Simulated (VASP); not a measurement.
```xyz
2
Lattice="0.0000 1.8127 1.8127 1.8127 0.0000 1.8127 1.8127 1.8127 0.0000" Properties=species:S:1:pos:R:3 pbc="T T T"
B      0.0000     0.0000     0.0000
N      0.9064     0.9064     0.9064
```

All values below come from PBE GGA, VASP's PBE PAW potentials (set 64) (plane waves; VASP). Numerical set-up: 520 eV cut-off, 16×16×16 Γ-centred mesh, Gaussian smearing of 0.010 eV, potentials B N.

Question: Give the direction-averaged independent-particle dielectric function (no local fields, no excitons; ε₂ is smeared by only about 0.01 eV, so above the direct gap its point-to-point jumps and peak heights are largely noise of the k-mesh).

Answer: 
```json
[
 {"ħω (eV)": "0.00", "ε₁": "4.70", "ε₂": "0.00"},
 {"ħω (eV)": "0.40", "ε₁": "4.71", "ε₂": "0.00"},
 {"ħω (eV)": "0.80", "ε₁": "4.72", "ε₂": "0.00"},
 {"ħω (eV)": "1.20", "ε₁": "4.74", "ε₂": "0.00"},
 {"ħω (eV)": "1.70", "ε₁": "4.77", "ε₂": "0.00"},
 {"ħω (eV)": "2.10", "ε₁": "4.81", "ε₂": "0.00"},
 {"ħω (eV)": "2.50", "ε₁": "4.86", "ε₂": "0.00"},
 {"ħω (eV)": "2.90", "ε₁": "4.92", "ε₂": "0.00"},
 {"ħω (eV)": "3.40", "ε₁": "5.01", "ε₂": "0.00"},
 {"ħω (eV)": "3.80", "ε₁": "5.09", "ε₂": "0.00"},
 {"ħω (eV)": "4.20", "ε₁": "5.20", "ε₂": "0.00"},
 {"ħω (eV)": "4.70", "ε₁": "5.35", "ε₂": "0.00"},
 {"ħω (eV)": "5.10", "ε₁": "5.49", "ε₂": "0.00"},
 {"ħω (eV)": "5.50", "ε₁": "5.66", "ε₂": "0.00"},
 {"ħω (eV)": "5.90", "ε₁": "5.86", "ε₂": "0.00"},
 {"ħω (eV)": "6.40", "ε₁": "6.17", "ε₂": "0.00"},
 {"ħω (eV)": "6.80", "ε₁": "6.47", "ε₂": "0.00"},
 {"ħω (eV)": "7.20", "ε₁": "6.85", "ε₂": "0.00"},
 {"ħω (eV)": "7.70", "ε₁": "7.49", "ε₂": "0.00"},
 {"ħω (eV)": "8.10", "ε₁": "8.22", "ε₂": "0.00"},
 {"ħω (eV)": "8.50", "ε₁": "9.37", "ε₂": "0.00"},
 {"ħω (eV)": "8.90", "ε₁": "11.11", "ε₂": "1.10"},
 {"ħω (eV)": "9.40", "ε₁": "12.59", "ε₂": "2.05"},
 {"ħω (eV)": "9.80", "ε₁": "11.56", "ε₂": "5.56"},
 {"ħω (eV)": "10.20", "ε₁": "9.18", "ε₂": "8.82"},
 {"ħω (eV)": "10.70", "ε₁": "8.71", "ε₂": "14.10"},
 {"ħω (eV)": "11.10", "ε₁": "9.45", "ε₂": "12.05"},
 {"ħω (eV)": "11.50", "ε₁": "8.08", "ε₂": "11.04"},
 {"ħω (eV)": "11.90", "ε₁": "2.60", "ε₂": "18.81"},
 {"ħω (eV)": "12.40", "ε₁": "-3.60", "ε₂": "11.19"},
 {"ħω (eV)": "12.80", "ε₁": "-3.70", "ε₂": "10.15"},
 {"ħω (eV)": "13.20", "ε₁": "-3.06", "ε₂": "7.21"},
 {"ħω (eV)": "13.70", "ε₁": "-1.72", "ε₂": "3.37"},
 {"ħω (eV)": "14.10", "ε₁": "-0.12", "ε₂": "7.39"},
 {"ħω (eV)": "14.50", "ε₁": "-1.96", "ε₂": "9.17"},
 {"ħω (eV)": "14.90", "ε₁": "-4.30", "ε₂": "5.76"},
 {"ħω (eV)": "15.40", "ε₁": "-2.37", "ε₂": "1.61"},
 {"ħω (eV)": "15.80", "ε₁": "-2.21", "ε₂": "4.08"},
 {"ħω (eV)": "16.20", "ε₁": "-2.58", "ε₂": "3.26"},
 {"ħω (eV)": "16.70", "ε₁": "-2.38", "ε₂": "3.00"}
]
```
ε₁(0) averages 4.70, so the electronic refractive index below the gap tends to √4.70 = 2.17.

The compound is BN in the zinc blende structure. It was relaxed first.
